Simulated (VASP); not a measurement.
# LiGeN (Cm) in VASP: further runs

One crystal, LiGeN, is run at these levels: PBE, HSE06; tasks: single point.

Everything below comes from runs of VASP 6.6.1. Logs are shortened: lines on timing, memory, paths and dates and some standing lists are left out, and cuts for length are marked.

### Step 1. The crystal as given

It takes space group Cm (No. 8, monoclinic). The conventional cell has a = 5.216 Å, b = 3.012 Å, c = 4.730 Å, α = 90.00°, β = 90.18°, γ = 90.00°. Li (site symmetry m) is surrounded by 3 N at 2.15 Å. Ge (site symmetry m) has 3 N at 2.01 Å as nearest neighbours. Around N (site symmetry m) lie 3 Ge at 2.01 Å and 3 Li at 2.15 Å.

The cell was built by a generator and needn't be a form met in nature.

### Step 2. Single point, PBE

INCAR reads:

```
SYSTEM = LiGeN
ALGO = Normal ; EDIFF = 1E-7
ENCUT = 520 ; GGA = PE
ISIF = 2 ; ISMEAR = 0
KPAR = 4 ; LASPH = .True.
LCHARG = .False. ; LREAL = .False.
LWAVE = .False. ; NBANDS = 18
NELM = 100 ; PREC = Accurate
SIGMA = 0.02
```

KPOINTS reads:

```
k-points
0
Gamma
  8 8 4
  0 0 0
```

POSCAR reads:

```
LiGeN
1.0
    2.6080520000     -1.5060830000      0.0000000000
    2.6080520000      1.5060830000      0.0000000000
   -0.0145420000      0.0000000000      4.7298960000
Li Ge N
1 1 1
Direct
    0.8443320000      0.8443320000      0.0102980000
    0.1758900000      0.1758900000      0.5302760000
    0.5098030000      0.5098030000      0.7430170000
```

Potentials or basis: VASP PAW PBE potentials, release 64 (Li_sv, Ge_d, N).

Command:

```bash
$ cat potpaw_PBE.64/Li_sv/POTCAR potpaw_PBE.64/Ge_d/POTCAR potpaw_PBE.64/N/POTCAR > POTCAR
$ mpirun -np 4 vasp_std > vasp.out
```

OUTCAR:

```text
SYSTEM = LiGeN
   EDIFF = 1E-7
   ENCUT = 520
   GGA = PE
   ISIF = 2
   ISMEAR = 0
   LASPH = .True.
   LREAL = .False.
   NELM = 100
   PREC = Accurate

 ion  position               nearest neighbor table
   1  0.844  0.844  0.010-   3 2.15   3 2.15   3 2.15
   2  0.176  0.176  0.530-   3 2.01   3 2.01   3 2.01
   3  0.510  0.510  0.743-   2 2.01   2 2.01   2 2.01   1 2.15   1 2.15   1 2.15

  LATTYP: Found a base centered monoclinic cell.
 ALAT       =     5.2161040000
 B/A-ratio  =     0.5774742988
 C/A-ratio  =     0.9067914203
 COS(beta)  =    -0.0030744717

  Lattice vectors:

 A1 = (   2.6080520000,  -1.5060830000,   0.0000000000)
 A2 = (   2.6080520000,   1.5060830000,   0.0000000000)
 A3 = (  -0.0145420000,   0.0000000000,   4.7298960000)

Analysis of symmetry for initial positions (statically):
=====================================================================
 Subroutine PRICEL returns:
 Original cell was already a primitive cell.

 Routine SETGRP: Setting up the symmetry group for a
 base centered monoclinic supercell.

 Subroutine GETGRP returns: Found  2 space group operations
 (whereof  2 operations were pure point group operations)
 out of a pool of  4 trial point group operations.

The static configuration has the point symmetry C_1h.

Analysis of symmetry for dynamics (positions and initial velocities):
=====================================================================
 Subroutine PRICEL returns:
 Original cell was already a primitive cell.

 Routine SETGRP: Setting up the symmetry group for a
 base centered monoclinic supercell.

 Subroutine GETGRP returns: Found  2 space group operations
 (whereof  2 operations were pure point group operations)
 out of a pool of  4 trial point group operations.

The dynamic configuration has the point symmetry C_1h.

 Subroutine INISYM returns: Found  2 space group operations
 (whereof  2 operations are pure point group operations),
 and found     1 'primitive' translations

----------------------------------------------------------------------------------------

                                     Primitive cell

  volume of cell :      37.1575

  direct lattice vectors                    reciprocal lattice vectors
     2.608052000 -1.506083000  0.000000000     0.191713969 -0.331987015  0.000589422
     2.608052000  1.506083000  0.000000000     0.191713969  0.331987015  0.000589422
    -0.014542000  0.000000000  4.729896000     0.000000000  0.000000000  0.211421139

  length of vectors
     3.011680799  3.011680799  4.729918355     0.383366628  0.383366628  0.211421139

  position of ions in fractional coordinates (direct lattice)
     0.844332000  0.844332000  0.010298000
     0.175890000  0.175890000  0.530276000
     0.509803000  0.509803000  0.743017000

  ion indices of the primitive-cell ions
   primitive index   ion index
                 1           1
                 2           2
                 3           3

----------------------------------------------------------------------------------------

 KPOINTS: k-points

Automatic generation of k-mesh.
 Grid dimensions read from file:
 generate k-points for:    8    8    4

 Generating k-lattice:

  Cartesian coordinates                     Fractional coordinates (reciprocal lattice)
     0.023964246 -0.041498377  0.000073678     0.125000000  0.000000000  0.000000000
     0.023964246  0.041498377  0.000073678     0.000000000  0.125000000  0.000000000
     0.000000000  0.000000000  0.052855285     0.000000000  0.000000000  0.250000000

  Length of vectors
     0.047920829  0.047920829  0.052855285

  Shift w.r.t. Gamma in fractional coordinates (k-lattice)
     0.000000000  0.000000000  0.000000000

 Subroutine IBZKPT returns following result:
 ===========================================

 Found     78 irreducible k-points:

 Following reciprocal coordinates:
            Coordinates               Weight
  0.000000  0.000000  0.000000      1.000000
  0.125000 -0.000000  0.000000      4.000000
  0.250000 -0.000000  0.000000      4.000000
  0.375000 -0.000000  0.000000      4.000000
  0.500000 -0.000000  0.000000      2.000000
  0.125000  0.125000  0.000000      2.000000
[... 16 lines left out ...]
  0.125000 -0.000000  0.250000      4.000000
  0.250000 -0.000000  0.250000      4.000000
 [... further k-points ...]
   k-points           NKPTS =     78   k-points in BZ     NKDIM =     78   number of bands    NBANDS=     18
   number of dos      NEDOS =    301   number of ions     NIONS =      3
   total plane-waves  NPLWV =  20736
   dimension x,y,z NGX =    24 NGY =   24 NGZ =   36
   dimension x,y,z NGXF=    48 NGYF=   48 NGZF=   72
   ions per type =               1   1   1
   NGX,Y,Z   is equivalent  to a cutoff of  13.25, 13.25, 12.65 a.u.
   NGXF,Y,Z  is equivalent  to a cutoff of  26.50, 26.50, 25.31 a.u.
 SYSTEM =  LiGeN
   PREC   = accura    normal or accurate (medium, high low for compatibility)
   ISTART =      0    job   : 0-new  1-cont  2-samecut
   ICHARG =      2    charge: 1-file 2-atom 10-const
   ISPIN  =      1    spin polarized calculation?
   LNONCOLLINEAR =      F non collinear calculations
   LSORBIT =      F    spin-orbit coupling
   LASPH  =      T    aspherical Exc in radial PAW
   ENCUT  =  520.0 eV  38.22 Ry    6.18 a.u.   5.60  5.60  8.79*2*pi/ulx,y,z
   NELM   =    100;   NELMIN=  2; NELMDL= -5     # of ELM steps
   EDIFF  = 0.1E-06   stopping-criterion for ELM
   LREAL  =      F    real-space projection
   EDIFFG = 0.1E-05   stopping-criterion for IOM
   NSW    =      0    number of steps for IOM
   IBRION =     -1    ionic relax: 0-MD 1-quasi-New 2-CG
   NFREE  =      0    steps in history (QN), initial steepest desc. (CG)
   ISIF   =      2    stress and relaxation
   ISYM   =      2    0-nonsym 1-usesym 2-fastsym
   POTIM  = 0.5000    time-step for ionic-motion
   TEBEG  =    0.0;   TEEND  =   0.0 temperature during run
   PSTRESS=    0.0 pullay stress
   NELECT =      22.0000    total number of electrons
   NUPDOWN=      -1.0000    fix difference up-down
   EMIN   =  10.00;   EMAX   =-10.00  energy-range for DOS
   EFERMI =   0.00;   METHOD = LEGACY
   ISMEAR =     0;   SIGMA  =   0.02  broadening in eV -4-tet -1-fermi 0-gaus
   EFERMI_NEDOS =   21; number of points for ismear=-14 and -15
   IALGO  =     38    algorithm
   IMIX   =      4    mixing-type and parameters
     AMIX     =   0.40;   BMIX     =  1.00
     AMIX_MAG =   1.60;   BMIX_MAG =  1.00
  volume/ion in A,a.u.               =      12.39        83.58
  Fermi-wavevector in a.u.,A,eV,Ry     =   1.374675  2.597760 25.711369  1.889732
  Thomas-Fermi vector in A             =   2.500080
   LORBIT       =      0    0 simple, 1 ext, 2 COOP (PROOUT), +10 PAW based schemes
   GGA     = PE    functional components
   LHFCALC =     F    Hartree Fock is set to
   AEXX    =    0.0000 exact exchange contribution
   IVDW    =     0    specifies the selected vdW correction
   LEPSILON=     F    determine dielectric tensor
   LRPA    =     F    only Hartree local field effects (RPA)
 non-spin polarized calculation
 Gauss-broadening in eV      SIGMA  =   0.02
  energy-cutoff  :      520.00
  volume of cell :       37.16
 maximum number of plane-waves:      1020
 NGX is ok and might be reduce to    24
   NGX = 11   NGY = 11   NGZ = 17

 number of electron      22.0000001 magnetization

 Free energy of the ion-electron system (eV)
  ---------------------------------------------------
  ext. energy  EPLUGINS =         0.00000000
  ---------------------------------------------------
  free energy    TOTEN  =       -15.68781008 eV

  energy without entropy =      -15.68781008  energy(sigma->0) =      -15.68781008

 E-fermi :   4.7228     XC(G=0): -10.3755

 val. band max:        4.4949555728   @ k =   0.2500   0.1250   0.5000
 cond. band min:       5.7613861046   @ k =   0.5000  -0.0000   0.0000
 fundamental gap:      1.2664305318
 Fermi energy:         4.7228235378

 k-point     1 :       0.0000    0.0000    0.0000
  band No.  band energies     occupation
      1     -40.5646      2.00000
      2     -19.4382      2.00000
      3     -19.4381      2.00000
      4     -19.3265      2.00000
      5     -19.2931      2.00000
      6     -19.2931      2.00000
[... 10 lines left out ...]
     17      19.7515      0.00000
     18      19.7985      0.00000

 k-point     2 :       0.1250   -0.0000    0.0000
  band No.  band energies     occupation
      1     -40.5623      2.00000
      2     -19.4462      2.00000
      3     -19.4244      2.00000
      4     -19.3183      2.00000
      5     -19.3015      2.00000
      6     -19.2952      2.00000
[... 10 lines left out ...]
     17      18.9780      0.00000
     18      19.0890      0.00000

 k-point     3 :       0.2500   -0.0000    0.0000
  band No.  band energies     occupation
      1     -40.5565      2.00000
      2     -19.4679      2.00000
      3     -19.3912      2.00000
      4     -19.3307      2.00000
      5     -19.2998      2.00000
      6     -19.2873      2.00000
[... 10 lines left out ...]
     17      17.2644      0.00000
     18      18.0459      0.00000

 k-point     4 :       0.3750   -0.0000    0.0000
  band No.  band energies     occupation
      1     -40.5507      2.00000
      2     -19.4918      2.00000
      3     -19.3588      2.00000
      4     -19.3520      2.00000
      5     -19.3034      2.00000
      6     -19.2620      2.00000
[... 10 lines left out ...]
     17      16.7869      0.00000
     18      17.2791      0.00000

 k-point     5 :       0.5000   -0.0000    0.0000
  band No.  band energies     occupation
      1     -40.5484      2.00000
      2     -19.5022      2.00000
      3     -19.3605      2.00000
      4     -19.3463      2.00000
      5     -19.3039      2.00000
      6     -19.2515      2.00000
[... 10 lines left out ...]
     17      16.8694      0.00000
     18      17.0076      0.00000

 k-point     6 :       0.1250    0.1250    0.0000
  band No.  band energies     occupation
      1     -40.5623      2.00000
      2     -19.4461      2.00000
      3     -19.4245      2.00000
      4     -19.3183      2.00000
      5     -19.3015      2.00000
      6     -19.2951      2.00000
[... 10 lines left out ...]
     17      18.9893      0.00000
     18      19.0734      0.00000

 k-point     7 :       0.2500    0.1250    0.0000
  band No.  band energies     occupation
      1     -40.5582      2.00000
      2     -19.4569      2.00000
      3     -19.4058      2.00000
      4     -19.3231      2.00000
      5     -19.3001      2.00000
      6     -19.2936      2.00000
[... 10 lines left out ...]
     17      17.1622      0.00000
     18      18.1053      0.00000

 k-point     8 :       0.3750    0.1250    0.0000
  band No.  band energies     occupation
      1     -40.5525      2.00000
      2     -19.4737      2.00000
      3     -19.3800      2.00000
      4     -19.3413      2.00000
      5     -19.3063      2.00000
      6     -19.2696      2.00000
[... 10 lines left out ...]
     17      16.4381      0.00000
     18      17.2933      0.00000
[... 229 lines left out ...]
     17      16.0411      0.00000
     18      17.4902      0.00000

 k-point    20 :      -0.3750    0.3750    0.0000
  band No.  band energies     occupation
      1     -40.5466      2.00000
      2     -19.4666      2.00000
      3     -19.3787      2.00000
      4     -19.3421      2.00000
      5     -19.3232      2.00000
      6     -19.2528      2.00000
[... 10 lines left out ...]
     17      16.1189      0.00000
     18      17.1389      0.00000

 k-point    21 :       0.5000    0.5000    0.0000
  band No.  band energies     occupation
      1     -40.5484      2.00000
      2     -19.5021      2.00000
      3     -19.3606      2.00000
      4     -19.3464      2.00000
      5     -19.3038      2.00000
      6     -19.2515      2.00000
[... 10 lines left out ...]
     17      16.8771      0.00000
     18      16.9981      0.00000

 k-point    22 :       0.0000    0.0000    0.2500
  band No.  band energies     occupation
      1     -40.5647      2.00000
      2     -19.4383      2.00000
      3     -19.4381      2.00000
      4     -19.3262      2.00000
      5     -19.2932      2.00000
      6     -19.2932      2.00000
[... 10 lines left out ...]
     17      19.0628      0.00000
     18      19.1999      0.00000

 k-point    23 :       0.1250   -0.0000    0.2500
  band No.  band energies     occupation
      1     -40.5623      2.00000
      2     -19.4462      2.00000
      3     -19.4244      2.00000
      4     -19.3181      2.00000
      5     -19.3015      2.00000
      6     -19.2953      2.00000
[... 10 lines left out ...]
     17      17.7429      0.00000
     18      17.8011      0.00000

 k-point    24 :       0.2500   -0.0000    0.2500
  band No.  band energies     occupation
      1     -40.5565      2.00000
      2     -19.4679      2.00000
      3     -19.3912      2.00000
      4     -19.3307      2.00000
      5     -19.2999      2.00000
      6     -19.2869      2.00000
[... 10 lines left out ...]
     17      16.3411      0.00000
     18      17.4875      0.00000

 [... further k-points ...]
[... 5 lines left out ...]
  --------------------------------------------------------------------------------------
  -------------------------------------------------------------------------------------
  Total        0.0008263      0.0007540     -0.0120741      0.0000000      0.0000000      0.0044758
  in kB        0.0356292      0.0325130     -0.5206175      0.0000000      0.0000000      0.1929900
  external PRESSURE =      -0.1508251 kB  Pullay stress =       0.0000000 kB

 VOLUME and BASIS-vectors are now :
 -----------------------------------------------------------------------------
  energy-cutoff  :      520.00
  volume of cell :       37.16
      direct lattice vectors                 reciprocal lattice vectors
     2.608052000 -1.506083000  0.000000000     0.191713969 -0.331987015  0.000589422
     2.608052000  1.506083000  0.000000000     0.191713969  0.331987015  0.000589422
    -0.014542000  0.000000000  4.729896000     0.000000000  0.000000000  0.211421139

 POSITION                                       TOTAL-FORCE (eV/Angst)
 -----------------------------------------------------------------------------------
      4.40397      0.00000      0.04871        -0.003142      0.000000     -0.001037
      0.90975      0.00000      2.50815         0.001818      0.000000     -0.000069
      2.64838      0.00000      3.51439         0.001324      0.000000      0.001106
 -----------------------------------------------------------------------------------
    total drift:                                0.000186      0.000000     -0.000801

  FREE ENERGIE OF THE ION-ELECTRON SYSTEM (eV)
  ---------------------------------------------------
  free  energy   TOTEN  =       -15.6878100785 eV

  energy  without entropy=      -15.6878100785  energy(sigma->0) =      -15.68781008
```

Run time: 13 s. Hardware: 4 MPI ranks of Intel Xeon Platinum 8488C (Sapphire Rapids), shared host; peak memory 0.17 GiB.

What came out:

```
Free energy            : -15.6878 eV
Largest force          : 0.003 eV/Å
Band gap on the k mesh : 1.27 eV, indirect (least direct gap 2.11 eV)
```

Forces in eV/Å, atoms in the order of the input:
```
Li  -0.003  0.000 -0.001
Ge   0.002  0.000  0.000
N    0.001  0.000  0.001
```

Caveat: the cutoff is under 1.25 times the usual one of these potentials, so pressure, stress and relaxed cells hold a basis-set (Pulay) error.

### Step 3. Single point, HSE06

POSCAR is that of step 2.

INCAR.step1 reads:

```
SYSTEM = LiGeN
ALGO = Normal ; EDIFF = 1E-5
ENCUT = 520 ; GGA = PE
ISIF = 2 ; ISMEAR = 0
KPAR = 4 ; LASPH = .True.
LCHARG = .False. ; LREAL = .False.
LWAVE = .True. ; NBANDS = 18
NELM = 40 ; PREC = Accurate
SIGMA = 0.02
```

INCAR.step2 reads:

```
SYSTEM = LiGeN
ALGO = Normal ; EDIFF = 1E-5
ENCUT = 520 ; GGA = PE
HFSCREEN = 0.2 ; ISIF = 2
ISMEAR = 0 ; ISTART = 1
KPAR = 4 ; LASPH = .True.
LCHARG = .False. ; LHFCALC = .True.
LREAL = .False. ; LWAVE = .False.
NBANDS = 18 ; NELM = 40
PREC = Accurate ; PRECFOCK = Fast
SIGMA = 0.02
```

KPOINTS is that of step 2.

Potentials or basis: VASP PAW PBE potentials, release 64 (Li_sv, Ge_d, N).

Command:

```bash
$ cat potpaw_PBE.64/Li_sv/POTCAR potpaw_PBE.64/Ge_d/POTCAR potpaw_PBE.64/N/POTCAR > POTCAR
$ cp INCAR.step1 INCAR
$ mpirun -np 4 vasp_std > vasp.out
$ cp INCAR.step2 INCAR
$ mpirun -np 4 vasp_std > vasp.out
```

Run time: 25 min. Hardware: 4 MPI ranks of Intel Xeon Platinum 8488C (Sapphire Rapids), shared host; peak memory 0.31 GiB.

Results (log left out):

```yaml
Free_energy: -18.5753 eV
Largest_force: 0.672 eV/Å
Band_gap_on_the_k_mesh: 2.06 eV, indirect (least direct gap 2.83 eV)
```

Forces in eV/Å, atoms in the order of the input:
```
Li  -0.003  0.000 -0.070
Ge   0.002  0.000  0.672
N    0.001  0.000 -0.602
```

Levels at points of the mesh, in eV from the valence-band top:
| k point | band 9 | band 10 | band 11 | band 12 | band 13 | band 14 |
| --- | --- | --- | --- | --- | --- | --- |
| (0.00, 0.00, 0.00) | -2.56 | -1.14 | -1.13 | 4.86 | 8.92 | 9.68 |
| (0.50, 0.00, 0.00) | -3.81 | -2.86 | -0.78 | 2.06 | 6.43 | 7.25 |
| (0.50, 0.50, 0.00) | -3.81 | -2.87 | -0.78 | 2.08 | 6.42 | 7.21 |
| (0.00, 0.00, 0.50) | -1.12 | -1.12 | -0.28 | 3.71 | 8.30 | 9.91 |
| (0.50, 0.00, 0.50) | -4.55 | -2.81 | -1.18 | 3.30 | 6.49 | 8.80 |
| (0.50, 0.50, 0.50) | -4.54 | -2.82 | -1.18 | 3.27 | 6.51 | 8.80 |

Caveat: the cutoff is under 1.25 times the usual one of these potentials, so pressure, stress and relaxed cells hold a basis-set (Pulay) error; the PAW data sets were made with another functional, which shifts forces and pressure a little. A k mesh can miss the band edges.
